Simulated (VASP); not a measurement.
Input:

```yaml
crystal:
  lattice:
    - [3.84551, 0.00000, 0.00000]
    - [-1.92276, 3.33031, 0.00000]
    - [0.00000, 0.00000, 6.42268]
  atoms:
    - { symbol: Mg, position: [0.00000, 0.00000, 0.00000] }
    - { symbol: Br, position: [0.33333, 0.66667, 0.23250] }
    - { symbol: Br, position: [0.66667, 0.33333, 0.76750] }
```

The numbers are results of r2SCAN meta-GGA, VASP's PBE PAW potentials (set 64) (plane waves; VASP), not measurements. Run with 400 eV cut-off, 9×9×5 Γ-centred mesh, Gaussian smearing of 0.010 eV, potentials Mg Br.

### Question
Give the direction-averaged independent-particle dielectric function (no local fields, no excitons; a broadening of 0.1 eV leaves a tail below the gap, and fine structure carries the noise of the k-mesh).

### Answer

| ħω (eV) | ε₁ | ε₂ |
|---|---|---|
| 0.00 | 3.37 | 0.00 |
| 0.30 | 3.38 | 0.00 |
| 0.70 | 3.39 | 0.00 |
| 1.00 | 3.40 | 0.01 |
| 1.40 | 3.43 | 0.01 |
| 1.80 | 3.47 | 0.01 |
| 2.10 | 3.51 | 0.01 |
| 2.50 | 3.57 | 0.02 |
| 2.80 | 3.63 | 0.02 |
| 3.20 | 3.72 | 0.03 |
| 3.60 | 3.83 | 0.03 |
| 3.90 | 3.94 | 0.04 |
| 4.30 | 4.12 | 0.05 |
| 4.60 | 4.29 | 0.06 |
| 5.00 | 4.60 | 0.11 |
| 5.40 | 4.93 | 0.27 |
| 5.70 | 5.41 | 0.65 |
| 6.10 | 5.86 | 0.75 |
| 6.50 | 6.16 | 0.92 |
| 6.80 | 6.89 | 2.28 |
| 7.20 | 7.19 | 2.92 |
| 7.50 | 7.15 | 4.77 |
| 7.90 | 4.99 | 6.69 |
| 8.30 | 3.26 | 6.28 |
| 8.60 | 3.40 | 5.44 |
| 9.00 | 2.93 | 6.39 |
| 9.30 | 1.61 | 5.45 |
| 9.70 | 1.94 | 5.57 |
| 10.10 | 0.99 | 6.20 |
| 10.40 | 0.05 | 6.00 |
| 10.80 | -1.90 | 5.54 |
| 11.20 | -2.00 | 3.80 |
ε₂ peaks at 7.8 eV (height 6.7), 9.0 eV (height 6.4), 9.9 eV (height 6.5); ε₁(0) averages 3.37, so the electronic refractive index below the gap tends to √3.37 = 1.84.

The structure comes from a computed database's MgBr2 entry (P-3m1); how it stands against other phases isn't given here. It was relaxed first.
